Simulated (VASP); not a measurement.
These are LDA (Ceperley-Alder, Perdew-Zunger), VASP's LDA PAW potentials (set 64) (plane waves; VASP 6.6.1) values and carry that method's errors.

A VASP calculation is set up with these files.

### POSCAR
```
Ni3Si
1.0
  3.2846829041   0.0000000000   0.0000000000
  0.0000000000   3.2846829041   0.0000000000
  0.0000000000   0.0000000000   3.2846829041
Si Ni
1 3
Cartesian
  0.0000000000   0.0000000000   0.0000000000
  0.0000000000   1.6423414520   1.6423414520
  1.6423414520   0.0000000000   1.6423414520
  1.6423414520   1.6423414520   0.0000000000
```

### KPOINTS
```
Regular mesh
0
gamma
 9 9 9
0 0 0
```

INCAR:
```
ALGO  =  Normal
EDIFF  =  1E-6
EDIFFG  =  -0.02
ENCUT  =  500
IBRION  =  2
ISIF  =  3
ISMEAR  =  1
LASPH  =  T
LCHARG  =  F
LMAXMIX  =  4
LREAL  =  F
LWAVE  =  F
NELM  =  100
NSW  =  40
PREC  =  Accurate
PSTRESS  =  450
SIGMA  =  0.1
SYSTEM  =  Ni3Si
```

POTCAR, in this order: Si Ni (LDA.64 set). Program: vasp_std.

### Question
Estimate the energy per atom (σ→0) and band gap (on the k-mesh).

### Answer

```yaml
energy per atom (σ→0): -6.829 eV/atom
band gap (on the k-mesh): none (metal, semimetal or under 0.01 eV)
```

File OSZICAR:
```
...
DAV:   7    -0.274805938888E+02    0.21940E+01   -0.12585E+01  1623   0.637E+01    0.650E+00
DAV:   8    -0.273337521131E+02    0.14684E+00   -0.51575E-01  1925   0.809E+00    0.153E+00
DAV:   9    -0.273181492566E+02    0.15603E-01   -0.25134E-02  2174   0.224E+00    0.585E-01
DAV:  10    -0.273155130882E+02    0.26362E-02   -0.38860E-03  2079   0.554E-01    0.127E-01
DAV:  11    -0.273154855634E+02    0.27525E-04   -0.35863E-04  1803   0.215E-01    0.455E-02
DAV:  12    -0.273154765127E+02    0.90507E-05   -0.35955E-05  1708   0.697E-02    0.154E-02
DAV:  13    -0.273154763026E+02    0.21001E-06   -0.94978E-06  1738   0.200E-02
   1 F= -.17361828E+02 E0= -.17362127E+02  d E =-.173618E+02
```

The compound is Ni3Si in the L1_2 structure. It was relaxed first under an external pressure of 45 GPa. With PSTRESS set, F and E0 in the last line of OSZICAR include the pressure–volume term, while the energy per atom leaves it out. The run is not spin-polarised, so no magnetic state was tried.
